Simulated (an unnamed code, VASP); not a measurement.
# Si56CO97 (amorphous SiO1.7): VASP beside the unnamed code, part 2 of 2

Wanted: the spread between two codes on one cell, functional and k mesh. Of the first pair: The structure shown is the start of the unnamed-code relaxation below; VASP solves that cell, so the two are compared at the walk's first step.

VASP 6.6.1 and the unnamed code.

So far. Step 4 (Side by side): The forces differ by 20 meV/Å r.m.s., which is 5.9 % of the r.m.s. force of 0.341 eV/Å (both taken over all components). Step 5 (unnamed code: relaxation, PBE): This is the run of step 2 again, met here at its other cell.

## Step 6: VASP: single point, PBE, relaxed atoms in a fixed cell, pair 2

Level of this step: PBE; plane waves and PAW (Si, C, O) (VASP).

The same cell, functional, mesh and smearing now go to VASP, with its own data sets.

The input, INCAR:

```
SYSTEM = Si56CO97
PREC = Accurate
ENCUT = 520
EDIFF = 1E-06
NELM = 120
ISMEAR = -1
SIGMA = 0.025
LREAL = Auto
ALGO = Normal
GGA = PE
NBANDS = 512
LORBIT = 11
LWAVE = .FALSE.
LCHARG = .FALSE.
ISIF = 2
LASPH = .TRUE.
GGA_COMPAT = .FALSE.
```

The input, POSCAR:

```
Si56CO97
1.0
   13.3125000000      0.0000000000      0.0000000000
    0.0000000000     13.3125000000      0.0000000000
    0.0000000000      0.0000000000     13.3125000000
Si C O
56 1 97
Direct
    0.1716100000      0.2285300000      0.9138200000
    0.8917700000      0.2486800000      0.7425000000
    0.7392200000      0.0160300000      0.1509200000
[... 1 atom line left out ...]
    0.5824800000      0.1566600000      0.6313900000
[... 2 atom lines left out ...]
    0.3090100000      0.0855500000      0.0701900000
[... 1 atom line left out ...]
    0.3173000000      0.4226200000      0.8869400000
[... 3 atom lines left out ...]
    0.5470200000      0.4139500000      0.8332300000
    0.6678000000      0.3442900000      0.1228600000
    0.3489900000      0.8937500000      0.8471000000
    0.5187900000      0.9660900000      0.2629900000
[... 1 atom line left out ...]
    0.7244300000      0.0952200000      0.8068000000
[... 4 atom lines left out ...]
    0.2707200000      0.9038600000      0.0796400000
[... 1 atom line left out ...]
    0.4450600000      0.2782500000      0.6261100000
[... 3 atom lines left out ...]
    0.3461500000      0.1767300000      0.5066000000
[... 2 atom lines left out ...]
    0.2486700000      0.8524600000      0.6353100000
[... 6 atom lines left out ...]
    0.6867100000      0.7617100000      0.9784300000
[... 1 atom line left out ...]
    0.5035800000      0.7331700000      0.8967600000
[... 3 atom lines left out ...]
    0.5263600000      0.0233500000      0.0604300000
[... 9 atom lines left out ...]
    0.6307200000      0.2168200000      0.9166200000
    0.4759100000      0.0499400000      0.8805500000
[... 4 atom lines left out ...]
    0.2527200000      0.1356400000      0.9745000000
    0.5927000000      0.2999600000      0.8338000000
[... 11 atom lines left out ...]
    0.4369000000      0.8138300000      0.8254700000
    0.6628000000      0.2749100000      0.0209200000
[... 13 atom lines left out ...]
    0.2849500000      0.1305400000      0.1835400000
    0.3261200000      0.8310500000      0.1694700000
[... 2 atom lines left out ...]
    0.5739500000      0.4724600000      0.7292000000
[... 6 atom lines left out ...]
    0.3992300000      0.0133200000      0.8315100000
    0.5569400000      0.3329300000      0.1753200000
    0.4928000000      0.3712300000      0.5575600000
[... 2 atom lines left out ...]
    0.2721300000      0.8938000000      0.7479300000
[... 1 atom line left out ...]
    0.7806500000      0.2014900000      0.7590700000
[... 4 atom lines left out ...]
    0.2654300000      0.3152300000      0.9106800000
[... 2 atom lines left out ...]
    0.7707500000      0.9926100000      0.6250700000
    0.5053500000      0.9341400000      0.1402600000
    0.5136900000      0.9784900000      0.9435400000
[... 4 atom lines left out ...]
    0.5982600000      0.4730600000      0.9249100000
    0.2950400000      0.8771100000      0.9567100000
    0.8202500000      0.9634300000      0.0783400000
[... 1 atom line left out ...]
    0.3561500000      0.0576000000      0.4683700000
[... 4 atom lines left out ...]
    0.4266500000      0.4011400000      0.8373600000
[... 3 atom lines left out ...]
    0.4347100000      0.1048200000      0.0671500000
[... 2 atom lines left out ...]
    0.6421700000      0.0567300000      0.0853000000
[... 5 atom lines left out ...]
    0.6163000000      0.0978400000      0.7314300000
    0.6731900000      0.1509300000      0.5489700000
[... 4 atom lines left out ...]
    0.1521700000      0.1543200000      0.8033800000
[... 2 atom lines left out ...]
    0.7611500000      0.7964400000      0.6213600000
```

The input, KPOINTS:

```
Automatic mesh
0
Gamma
1 1 1
0 0 0
```

The projector-augmented-wave data sets are Si, C and O (PBE family, release 64).

On the command line:

```bash
export OMP_NUM_THREADS=3
mpirun -np 1 vasp_gam
```

The log of the run:

```text
[... set-up lines as in an earlier step ...]
 entering main loop
       N       E                     dE             d eps       ncg     rms          rms(c)
DAV:   1     0.739144673601E+04    0.73914E+04   -0.46474E+05  1056   0.152E+03
DAV:   2    -0.573977896382E+03   -0.79654E+04   -0.76962E+04  1272   0.365E+02
DAV:   3    -0.129682471882E+04   -0.72285E+03   -0.71717E+03  1200   0.117E+02
DAV:   4    -0.131377884868E+04   -0.16954E+02   -0.16866E+02  1208   0.191E+01
[...]
DAV:  33    -0.115950287755E+04    0.20891E-05   -0.65018E-07   672   0.129E-03    0.129E-02
DAV:  34    -0.115950287611E+04    0.14372E-05   -0.23286E-07   696   0.125E-03    0.450E-03
DAV:  35    -0.115950287598E+04    0.12544E-06   -0.19625E-07   608   0.830E-04
   1 F= -.11595029E+04 E0= -.11594801E+04  d E =-.455410E-01
```

OUTCAR, selected parts (step 6):

```text
  Total      -20.4159734    -24.7347898    -27.2507450      6.6749450     16.3507375     -7.6767301
  in kB      -13.8644234    -16.7973180    -18.5058953      4.5329341     11.1037345     -5.2132433
  external PRESSURE =     -16.3892122 kB  Pullay stress =       0.0000000 kB

  FREE ENERGIE OF THE ION-ELECTRON SYSTEM (eV)
  ---------------------------------------------------
  free  energy   TOTEN  =     -1159.5028759839 eV

  energy  without entropy=    -1159.4573349515  energy(sigma->0) =    -1159.48010547

[... 2 parts as in an earlier step ...]

[... 1 further part left out ...]
[key lines of the parts left out:]
E-fermi :   3.5412
```

The run ends at a pressure of -1.64 GPa, with forces up to 0.23 eV/Å.

## Step 7: Comparison

Compared:

| quantity | unnamed code | VASP | difference |
| --- | --- | --- | --- |
| gap on the k mesh (eV) | 0.079 | 0.079 | 0.000 |

Forces on 7 of the 154 atoms, those with the largest forces and the largest differences (eV/Å; atoms numbered as in POSCAR):

| atom | unnamed code x, y, z | VASP x, y, z |
| --- | --- | --- |
| Si5 | 0.015, -0.007, 0.000 | -0.066, 0.049, -0.027 |
| Si16 | -0.028, 0.006, 0.009 | -0.081, 0.041, -0.025 |
| Si21 | -0.005, 0.001, -0.003 | -0.069, 0.022, -0.032 |
| C57 | -0.036, -0.038, -0.044 | 0.071, 0.208, -0.083 |
| O101 | 0.016, 0.001, 0.004 | -0.156, -0.100, -0.095 |
| O118 | 0.008, 0.024, 0.006 | 0.075, -0.105, 0.109 |
| O145 | 0.003, 0.018, 0.021 | 0.028, -0.010, 0.080 |

The forces differ by 27 meV/Å r.m.s., which is 98.3 % of the r.m.s. force of 0.028 eV/Å (both taken over all components). A gap on the mesh is an upper bound, since the band edges may lie between its points.

## Step 8: What came out

| Item | Value |
| --- | --- |
| r.m.s. force difference (single point, PBE, start cell, pair 1) | 5.9 % of the r.m.s. force |
| r.m.s. force difference (single point, PBE, relaxed atoms in a fixed cell, pair 2) | 27 meV/Å |

What this shows: The r.m.s. force difference is 27 meV/Å (single point, PBE, relaxed atoms in a fixed cell, pair 2), beyond the 12 meV/Å picked in this series as the mark of a large difference. What causes the difference of the single point, PBE, start cell, pair 1 pair stays open here. What causes the difference of the single point, PBE, relaxed atoms in a fixed cell, pair 2 pair stays open here. How closely two codes agree says nothing of how well the functional describes the real material.

[Lines on the potential files, build, host, timing and source positions are cut from VASP's logs without a mark.]

[Logs are printed without paths, hosts, clocks, repeated set-up lines and the standing remarks that a program may print on its own settings, such as how far it seeks lower states.]

[Hosts, paths, dates, database ids (printed as entryN), source tags and the programs' standing remarks are cut or masked in the printed files.]

[VASP runs that did not converge can be left out without a line of their own.]
